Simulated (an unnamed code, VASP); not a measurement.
# Te2Mo: VASP beside the unnamed code

One calculation is typed for both programs; each brings its own data sets. How far apart do they land? The cell is taken from a series of runs on this material, whose earlier steps may have relaxed, scaled, displaced or heated it; both programs get it as it stands.

Program: the unnamed code. Level of theory: plane waves, with VASP 6.6.1 beside it; PBEsol. Results are calculated unless marked as measured.

## 1. Starting point

The cell holds 3 atoms: 1 Mo and 2 Te. Cell: a = 3.491 Å, b = 3.465 Å, c = 31.000 Å, α = 90.0°, β = 90.0°, γ = 120.2°. Vacuum lies along c.

## 2. VASP: zone-centre phonons, PBEsol, pair 1

Second derivatives magnify differences that forces hide, and they need a tight electronic threshold.

Lines of VASP's logs that name or quote its potential files are left out.

INCAR

```
SYSTEM = Te2Mo
PREC = Accurate
ENCUT = 500
EDIFF = 1E-08
NELM = 120
ISMEAR = 0
SIGMA = 0.01
LREAL = .FALSE.
ALGO = Normal
GGA = PS
NBANDS = 19
LASPH = .TRUE.
LORBIT = 11
LWAVE = .FALSE.
LCHARG = .FALSE.
ISIF = 2
IBRION = 8
GGA_COMPAT = .FALSE.
EFERMI = MIDGAP
NELMDL = -8
KPAR = 2
```

POSCAR

```
Te2Mo
1.0
    3.4909760873      0.0000000000      0.0000000000
   -1.7454880436      2.9930412359      0.0000000000
    0.0000000000      0.0000000000     31.0000000000
Mo Te
1 2
Direct
    0.3327812693      0.6655625387      0.3225806452
    0.6669426986      0.3338853973      0.3809742316
    0.6669426986      0.3338853973      0.2641870588
```

KPOINTS

```
Automatic mesh
0
Gamma
9 9 1
0 0 0
```

The projector-augmented-wave data sets are Mo_sv and Te (PBE family, release 64).

Command:

```sh
$ mpirun -np 2 vasp_std
```

Numbers of over 12 decimals in the logs are rounded to 6 here.

Log:

```text
[banner, memory and clock lines left out]
running    2 mpi-ranks, on    1 nodes
 distrk:  each k-point on    1 cores,    2 groups
 distr:  one band on    1 cores,    1 groups

 POSCAR found type information on POSCAR MoTe
 POSCAR found :  2 types and       3 ions
|                                                                             |
|               ----> ADVICE to this user running VASP <----                  |
|                                                                             |
|     You enforced a specific xc type in the INCAR file but a different       |
|     [... a line on the potential file left out ...]
|     I HOPE YOU KNOW WHAT YOU ARE DOING!                                     |
|                                                                             |

 LDA part: xc-table for (Slater+PW92), standard interpolation
 POSCAR, INCAR and KPOINTS ok, starting setup
 FFT: planning ... GRIDC
 FFT: planning ... GRID_SOFT
 FFT: planning ... GRID
 WAVECAR not read
 entering main loop
       N       E                     dE             d eps       ncg     rms          rms(c)
DAV:   1     0.129449797632E+03    0.12945E+03   -0.11926E+04  1350   0.964E+02
DAV:   2    -0.951716656202E+01   -0.13897E+03   -0.13633E+03  1345   0.190E+02
DAV:   3    -0.201686411149E+02   -0.10651E+02   -0.10576E+02  1354   0.468E+01
DAV:   4    -0.203737102130E+02   -0.20507E+00   -0.20445E+00  1392   0.668E+00
DAV:   5    -0.203759248049E+02   -0.22146E-02   -0.22144E-02  1256   0.779E-01
DAV:   6    -0.203759931768E+02   -0.68372E-04   -0.68371E-04  1422   0.111E-01
DAV:   7    -0.203759939536E+02   -0.77679E-06   -0.77648E-06  1266   0.120E-02
DAV:   8    -0.203759939826E+02   -0.29042E-07   -0.28740E-07  1422   0.163E-03    0.168E+01
DAV:   9    -0.198837629419E+02    0.49223E+00   -0.41077E+00  1011   0.120E+01    0.622E+00
DAV:  10    -0.198701902536E+02    0.13573E-01   -0.42139E+00   998   0.974E+00    0.455E+00
DAV:  11    -0.196140999543E+02    0.25609E+00   -0.12749E+00   986   0.587E+00    0.152E+00
DAV:  12    -0.196172041133E+02   -0.31042E-02   -0.99374E-02  1183   0.169E+00    0.940E-01
DAV:  13    -0.196099486900E+02    0.72554E-02   -0.37148E-02  1064   0.113E+00    0.198E-01
DAV:  14    -0.196099184083E+02    0.30282E-04   -0.13442E-03  1159   0.219E-01    0.107E-01
[...]
DAV:  23    -0.196108598038E+02   -0.52673E-05   -0.12763E-07  1187   0.176E-03    0.885E-04
DAV:  24    -0.196108633343E+02   -0.35305E-05   -0.76338E-08   976   0.661E-04    0.617E-04
DAV:  25    -0.196108647818E+02   -0.14475E-05   -0.18388E-08   995   0.587E-04    0.101E-04
DAV:  26    -0.196108658252E+02   -0.10433E-05   -0.11099E-08   842   0.375E-04    0.380E-04
DAV:  27    -0.196108661302E+02   -0.30500E-06    0.12639E-09   917   0.163E-04    0.113E-04
DAV:  28    -0.196108662182E+02   -0.88082E-07    0.27613E-09   720   0.590E-05    0.726E-05
DAV:  29    -0.196108662766E+02   -0.58357E-07    0.25127E-09   744   0.948E-05    0.430E-05
DAV:  30    -0.196108662844E+02   -0.78480E-08    0.29511E-09   629   0.242E-05
   1 F= -.19610866E+02 E0= -.19610866E+02  d E =0.000000E+00
 Linear response reoptimize wavefunctions to high precision
DAV:   1    -0.196108662880E+02   -0.35589E-08    0.29794E-09   678   0.187E-05
DAV:   2    -0.196108662880E+02    0.20009E-10    0.30017E-09   625   0.496E-06
DAV:   3    -0.196108662880E+02   -0.50932E-10    0.30072E-09   589   0.214E-06
 Linear response DOF=           6
 Linear response progress:
  Degree of freedom:   1/  6
       N       E                     dE             d eps       ncg     rms          rms(c)
RMM:   1    -0.779470951641E+00   -0.77947E+00    0.42216E+00  1672   0.208E+01
RMM:   2    -0.577553537781E+00    0.20192E+00   -0.30696E-01  2361   0.367E+00    0.129E-01
RMM:   3    -0.577800922905E+00   -0.24739E-03   -0.65546E-03  2969   0.521E-01    0.665E-02
RMM:   4    -0.577097238261E+00    0.70368E-03   -0.52414E-04  3358   0.142E-01    0.269E-02
RMM:   5    -0.576919414819E+00    0.17782E-03   -0.73366E-05  3440   0.432E-02    0.462E-03
RMM:   6    -0.576964308642E+00   -0.44894E-04   -0.31312E-05  3348   0.146E-02    0.195E-03
[...]
RMM:   9    -0.576992054830E+00   -0.76126E-05   -0.72709E-06  3281   0.163E-03    0.764E-05
RMM:  10    -0.576991778068E+00    0.27676E-06   -0.39654E-06  3705   0.782E-04    0.451E-05
RMM:  11    -0.576991899903E+00   -0.12184E-06   -0.20354E-06  3630   0.419E-04    0.289E-05
RMM:  12    -0.576992350303E+00   -0.45040E-06   -0.11131E-06  3482   0.266E-04    0.752E-06
RMM:  13    -0.576992457556E+00   -0.10725E-06   -0.67460E-07  3759   0.154E-04    0.674E-06
RMM:  14    -0.576992569959E+00   -0.11240E-06   -0.43437E-07  3529   0.987E-05    0.495E-06
RMM:  15    -0.576992801073E+00   -0.23111E-06   -0.26853E-07  3374   0.760E-05    0.311E-06
RMM:  16    -0.576992686230E+00    0.11484E-06   -0.12576E-07  3132   0.500E-05    0.361E-06
RMM:  17    -0.576992696639E+00   -0.10409E-07   -0.10155E-07  3157   0.331E-05    0.349E-06
RMM:  18    -0.576992753512E+00   -0.56874E-07   -0.59009E-08  3320   0.284E-05    0.199E-06
RMM:  19    -0.576992800895E+00   -0.47382E-07   -0.33071E-08  3497   0.239E-05    0.412E-07
RMM:  20    -0.576992808737E+00   -0.78420E-08   -0.29704E-08  3193   0.191E-05    0.466E-07
 first order change of Fermi-energy   0.83554E-03
[...]
RMM:   1    -0.923040563204E+00   -0.92304E+00    0.46701E+00  1072   0.211E+01
RMM:   2    -0.726574092674E+00    0.19647E+00   -0.31639E-01  1418   0.343E+00    0.143E-01
RMM:   3    -0.726136127255E+00    0.43797E-03   -0.43518E-03  1642   0.458E-01    0.805E-02
RMM:   4    -0.725317780760E+00    0.81835E-03   -0.35255E-04  1876   0.117E-01    0.492E-02
RMM:   5    -0.724884772037E+00    0.43301E-03   -0.43510E-05  1858   0.388E-02    0.157E-02
RMM:   6    -0.724880962557E+00    0.38095E-05   -0.72051E-06  1868   0.130E-02    0.404E-03
RMM:   7    -0.724900089828E+00   -0.19127E-04   -0.97689E-07  1751   0.482E-03    0.282E-03
RMM:   8    -0.724899014731E+00    0.10751E-05   -0.31462E-07  2039   0.135E-03    0.203E-03
RMM:   9    -0.724891896191E+00    0.71185E-05    0.76389E-07  1749   0.121E-03    0.217E-04
RMM:  10    -0.724892674706E+00   -0.77851E-06   -0.55720E-07  1896   0.362E-04    0.136E-04
RMM:  11    -0.724893127743E+00   -0.45304E-06   -0.78270E-08  1817   0.182E-04    0.101E-04
RMM:  12    -0.724894337282E+00   -0.12095E-05   -0.46749E-07  1724   0.430E-04    0.735E-05
RMM:  13    -0.724893900472E+00    0.43681E-06    0.34021E-08  1759   0.121E-04    0.501E-05
RMM:  14    -0.724893643684E+00    0.25679E-06   -0.13804E-07  1879   0.103E-04    0.187E-05
RMM:  15    -0.724893650011E+00   -0.63268E-08    0.17590E-07  1790   0.668E-05    0.114E-05
RMM:  16    -0.724893609490E+00    0.40521E-07    0.79322E-08  1845   0.549E-05    0.830E-06
RMM:  17    -0.724893729518E+00   -0.12003E-06    0.34854E-08  1844   0.541E-05    0.628E-06
RMM:  18    -0.724893705190E+00    0.24328E-07   -0.45023E-08  1867   0.305E-05    0.291E-06
RMM:  19    -0.724893669251E+00    0.35939E-07   -0.56835E-09  1856   0.349E-05    0.203E-06
RMM:  20    -0.724893673997E+00   -0.47469E-08    0.12355E-08  1797   0.264E-05    0.967E-07
 first order change of Fermi-energy  -0.19806E-03
 force on displaced ion       1 direction 3 :  -0.000  -0.005 -22.567
 Linear response progress:
  Degree of freedom:   4/  6
       N       E                     dE             d eps       ncg     rms          rms(c)
RMM:   1    -0.401619909208E-01   -0.40162E-01   -0.95091E-03  3849   0.949E-01
RMM:   2    -0.367265910850E-01    0.34354E-02   -0.40422E-03  2668   0.304E-01    0.750E-02
RMM:   3    -0.367780090505E-01   -0.51418E-04   -0.25911E-04  2685   0.760E-02    0.429E-02
RMM:   4    -0.367814439376E-01   -0.34349E-05   -0.17629E-05  2736   0.234E-02    0.259E-02
RMM:   5    -0.367898306164E-01   -0.83867E-05   -0.59482E-06  2607   0.159E-02    0.291E-03
RMM:   6    -0.367829457469E-01    0.68849E-05   -0.39020E-07  2830   0.400E-03    0.810E-04
RMM:   7    -0.367806517425E-01    0.22940E-05    0.64404E-09  2881   0.113E-03    0.636E-04
RMM:   8    -0.367802266732E-01    0.42507E-06   -0.24366E-08  2726   0.324E-04    0.340E-04
RMM:   9    -0.367800144851E-01    0.21219E-06    0.20980E-08  2648   0.193E-04    0.479E-05
RMM:  10    -0.367800456133E-01   -0.31128E-07    0.69504E-09  3005   0.637E-05    0.266E-05
RMM:  11    -0.367800357036E-01    0.99097E-08   -0.27091E-09  2811   0.227E-05    0.873E-06
 first order change of Fermi-energy  -0.24715E-03
 force on displaced ion       2 direction 1 :  -6.922  -0.003   0.000
 Linear response progress:
  Degree of freedom:   5/  6
       N       E                     dE             d eps       ncg     rms          rms(c)
RMM:   1    -0.398917476197E-01   -0.39892E-01   -0.10600E-02  2327   0.944E-01
RMM:   2    -0.364423215604E-01    0.34494E-02   -0.41058E-03  1621   0.304E-01    0.749E-02
RMM:   3    -0.364893530908E-01   -0.47032E-04   -0.25793E-04  1612   0.754E-02    0.427E-02
RMM:   4    -0.364919464707E-01   -0.25934E-05   -0.14607E-05  1661   0.232E-02    0.258E-02
RMM:   5    -0.364991957900E-01   -0.72493E-05   -0.32716E-06  1593   0.160E-02    0.375E-03
RMM:   6    -0.364963213665E-01    0.28744E-05   -0.17054E-06  1590   0.495E-03    0.211E-03
RMM:   7    -0.364909854365E-01    0.53359E-05    0.11979E-07  1632   0.236E-03    0.563E-04
RMM:   8    -0.364900665823E-01    0.91885E-06    0.52642E-09  1771   0.577E-04    0.493E-04
RMM:   9    -0.364898554544E-01    0.21113E-06   -0.23858E-09  1722   0.194E-04    0.835E-05
RMM:  10    -0.364897466843E-01    0.10877E-06    0.11031E-08  1803   0.570E-05    0.131E-05
RMM:  11    -0.364897240217E-01    0.22663E-07   -0.29629E-09  1721   0.213E-05    0.659E-06
RMM:  12    -0.364897158470E-01    0.81747E-08   -0.30889E-09  1736   0.132E-05    0.254E-06
 first order change of Fermi-energy   0.43594E-02
 force on displaced ion       2 direction 2 :  -0.000  -6.968  -0.101
 Linear response progress:
  Degree of freedom:   6/  6
       N       E                     dE             d eps       ncg     rms          rms(c)
RMM:   1    -0.921824807980E-01   -0.92182E-01    0.21976E-02  2321   0.112E+00
RMM:   2    -0.875820611289E-01    0.46004E-02   -0.60597E-03  1639   0.346E-01    0.196E-01
RMM:   3    -0.874723960230E-01    0.10967E-03   -0.10391E-03  1510   0.175E-01    0.187E-01
RMM:   4    -0.874075687552E-01    0.64827E-04   -0.15110E-04  1486   0.729E-02    0.126E-01
RMM:   5    -0.874638204131E-01   -0.56252E-04   -0.11197E-04  1468   0.612E-02    0.110E-01
RMM:   6    -0.874292978868E-01    0.34523E-04   -0.10639E-04  1488   0.628E-02    0.984E-03
RMM:   7    -0.874331430422E-01   -0.38452E-05   -0.94718E-06  1713   0.161E-02    0.924E-03
RMM:   8    -0.874322079512E-01    0.93509E-06   -0.69708E-07  1698   0.384E-03    0.142E-02
RMM:   9    -0.874367916274E-01   -0.45837E-05   -0.11470E-06  1550   0.578E-03    0.504E-03
RMM:  10    -0.874377197664E-01   -0.92814E-06   -0.46339E-08  1617   0.132E-03    0.391E-03
RMM:  11    -0.874394948518E-01   -0.17751E-05   -0.13169E-08  1635   0.465E-04    0.264E-03
RMM:  12    -0.874442476009E-01   -0.47527E-05   -0.64691E-08  1602   0.721E-04    0.903E-04
RMM:  13    -0.874449158724E-01   -0.66827E-06   -0.38820E-08  1669   0.336E-04    0.343E-04
RMM:  14    -0.874462029722E-01   -0.12871E-05   -0.15417E-07  1851   0.373E-04    0.394E-04
RMM:  15    -0.874464036572E-01   -0.20069E-06   -0.32400E-08  1687   0.992E-05    0.362E-04
RMM:  16    -0.874466715240E-01   -0.26787E-06   -0.90470E-09  1776   0.212E-04    0.114E-04
RMM:  17    -0.874466815368E-01   -0.10013E-07    0.38719E-08  1768   0.879E-05    0.364E-05
RMM:  18    -0.874466725237E-01    0.90131E-08   -0.62550E-08  1761   0.508E-05    0.381E-05
 first order change of Fermi-energy   0.11730E+01
 force on displaced ion       2 direction 3 :  -0.000  -0.101 -12.753
 Linear response finished
```

From OUTCAR (step 2):

```text
ion  position               nearest neighbor table
   1  0.333  0.666  0.323-   2 2.70   3 2.70   2 2.70   3 2.70   2 2.70   3 2.70
   2  0.667  0.334  0.381-   1 2.70   1 2.70   1 2.70   3 3.62
   3  0.667  0.334  0.264-   1 2.70   1 2.70   1 2.70   2 3.62

  LATTYP: Found a base centered orthorhombic cell.
 ALAT       =     3.4909760873
 B/A-ratio  =     1.7147302995
 C/A-ratio  =     8.8800379105

 Subroutine GETGRP returns: Found  4 space group operations
 (whereof  2 operations were pure point group operations)

The static configuration has the point symmetry C_1h.
 The point group associated with its full space group is C_2v.

 Found     25 irreducible k-points:

   k-points           NKPTS =     25   k-points in BZ     NKDIM =     25   number of bands    NBANDS=     19

   dimension x,y,z NGX =    28 NGY =   28 NGZ =  240
   dimension x,y,z NGXF=    56 NGYF=   56 NGZF=  480

   ENCUT  =  500.0 eV  36.75 Ry    6.06 a.u.   6.36  6.32 56.52*2*pi/ulx,y,z

   NELECT =      26.0000    total number of electrons

 k-points in reciprocal lattice and weights: Automatic mesh
   0.00000000  0.00000000  0.00000000       0.012
   0.11111111  0.00000000  0.00000000       0.049
   0.22222222  0.00000000  0.00000000       0.049
   0.33333333  0.00000000  0.00000000       0.049
   0.44444444  0.00000000  0.00000000       0.049
   0.00000000  0.11111111  0.00000000       0.025
   0.11111111  0.11111111  0.00000000       0.049
   0.22222222  0.11111111  0.00000000       0.049
   0.33333333  0.11111111  0.00000000       0.049
[...]
0.00000000  0.44444444  0.00000000       0.025
   0.11111111  0.44444444  0.00000000       0.025

 average (electrostatic) potential at core
       1 -83.0508       2 -95.8132       3 -95.8132

  Total        0.1791360      0.6672717      0.1009589      0.0000000      0.0000000      0.0000000
  in kB        0.8860783      3.3005936      0.4993833      0.0000000      0.0000000      0.0000000
  external PRESSURE =       1.5620184 kB  Pullay stress =       0.0000000 kB

  energy-cutoff  :      500.00
  volume of cell :      323.91
      direct lattice vectors                 reciprocal lattice vectors
     3.490976087  0.000000000  0.000000000     0.286452836  0.167054164  0.000000000
    -1.745488044  2.993041236  0.000000000     0.000000000  0.334108327  0.000000000
     0.000000000  0.000000000 31.000000000     0.000000000  0.000000000  0.032258065

 POSITION                                       TOTAL-FORCE (eV/Angst)
 -----------------------------------------------------------------------------------
     -0.00000      1.99206     10.00000        -0.000000     -0.000817     -0.000000
      1.74549      0.99933     11.81020         0.000000      0.000409      0.030319
      1.74549      0.99933      8.18980         0.000000      0.000409     -0.030319
 -----------------------------------------------------------------------------------
    total drift:                                0.000001     -0.000027      0.000001

 Eigenvectors and eigenvalues of the dynamical matrix
 ----------------------------------------------------

   1 f  =    8.894547 THz    55.886087 2PiTHz  296.690153 cm-1    36.784874 meV
             X         Y         Z           dx          dy          dz
     -0.000000  1.992056 10.000000    -0.000000   -0.000000    0.852438
      1.745488  0.999333 11.810201    -0.000000   -0.004295   -0.369670
      1.745488  0.999333  8.189799     0.000000    0.004295   -0.369670

   2 f  =    7.174169 THz    45.076633 2PiTHz  239.304518 cm-1    29.669965 meV
             X         Y         Z           dx          dy          dz
     -0.000000  1.992056 10.000000     0.000000    0.852367    0.000000
      1.745488  0.999333 11.810201    -0.000000   -0.369651   -0.009665
      1.745488  0.999333  8.189799    -0.000000   -0.369651    0.009665

   3 f  =    7.141655 THz    44.872340 2PiTHz  238.219958 cm-1    29.535497 meV
             X         Y         Z           dx          dy          dz
     -0.000000  1.992056 10.000000     0.852422   -0.000000    0.000000
      1.745488  0.999333 11.810201    -0.369714    0.000000    0.000000
      1.745488  0.999333  8.189799    -0.369714    0.000000   -0.000000

   4 f  =    5.217717 THz    32.783885 2PiTHz  174.044316 cm-1    21.578735 meV
             X         Y         Z           dx          dy          dz
     -0.000000  1.992056 10.000000     0.000000   -0.011748   -0.000000
      1.745488  0.999333 11.810201    -0.000000    0.004942   -0.707041
      1.745488  0.999333  8.189799    -0.000000    0.004942    0.707041

   5 f  =    3.552778 THz    22.322762 2PiTHz  118.507917 cm-1    14.693102 meV
             X         Y         Z           dx          dy          dz
     -0.000000  1.992056 10.000000     0.000000   -0.000000    0.005132
      1.745488  0.999333 11.810201     0.000000    0.707094   -0.002298
      1.745488  0.999333  8.189799    -0.000000   -0.707094   -0.002298

   6 f  =    3.545985 THz    22.280082 2PiTHz  118.281332 cm-1    14.665010 meV
             X         Y         Z           dx          dy          dz
     -0.000000  1.992056 10.000000     0.000000   -0.000000    0.000000
      1.745488  0.999333 11.810201    -0.707107    0.000000   -0.000000
      1.745488  0.999333  8.189799     0.707107   -0.000000   -0.000000

   7 f/i=    0.001028 THz     0.006458 2PiTHz    0.034282 cm-1     0.004250 meV
             X         Y         Z           dx          dy          dz
     -0.000000  1.992056 10.000000    -0.000000   -0.000000   -0.522803
      1.745488  0.999333 11.810201    -0.000000   -0.000062   -0.602776
      1.745488  0.999333  8.189799    -0.000000    0.000062   -0.602776

   8 f/i=    0.001218 THz     0.007652 2PiTHz    0.040621 cm-1     0.005036 meV
             X         Y         Z           dx          dy          dz
     -0.000000  1.992056 10.000000     0.522854    0.000000   -0.000000
      1.745488  0.999333 11.810201     0.602754    0.000000   -0.000000
      1.745488  0.999333  8.189799     0.602754    0.000000   -0.000000

   9 f/i=    0.001300 THz     0.008170 2PiTHz    0.043373 cm-1     0.005378 meV
             X         Y         Z           dx          dy          dz
     -0.000000  1.992056 10.000000     0.000000   -0.522812    0.000000
      1.745488  0.999333 11.810201     0.000000   -0.602772    0.000130
      1.745488  0.999333  8.189799     0.000000   -0.602772   -0.000130

 ELASTIC MODULI CONTR FROM IONIC RELAXATION (kBar)
 Direction    XX          YY          ZZ          XY          YZ          ZX
 --------------------------------------------------------------------------------
 XX         -82.7043    -49.2431   -175.2770     -0.0000      0.0000     -0.0000
 YY         -49.2431    -80.6120   -171.7482     -0.0000      0.0000      0.0000
 ZZ        -175.2770   -171.7482   -459.9985     -0.0000      0.0000      0.0000
 XY          -0.0000     -0.0000     -0.0000    -13.1090     -0.0000      0.0000
 YZ           0.0000      0.0000      0.0000     -0.0000   -225.3682     -0.0000
 ZX          -0.0000      0.0000      0.0000      0.0000     -0.0000   -175.0129
 --------------------------------------------------------------------------------
```

This run has no spin polarisation, so a moment on Mo, if there is one, isn't seen.

(Continued in part 2 of 3.)

[Lines on the potential files, build, host, timing and source positions are cut from VASP's logs without a mark.]

[Logs are printed without paths, hosts, clocks, repeated set-up lines and the standing remarks that a program may print on its own settings, such as how far it seeks lower states.]

[Hosts, paths, dates, database ids (printed as entryN), source tags and the programs' standing remarks are cut or masked in the printed files.]

[VASP runs that did not converge can be left out without a line of their own.]
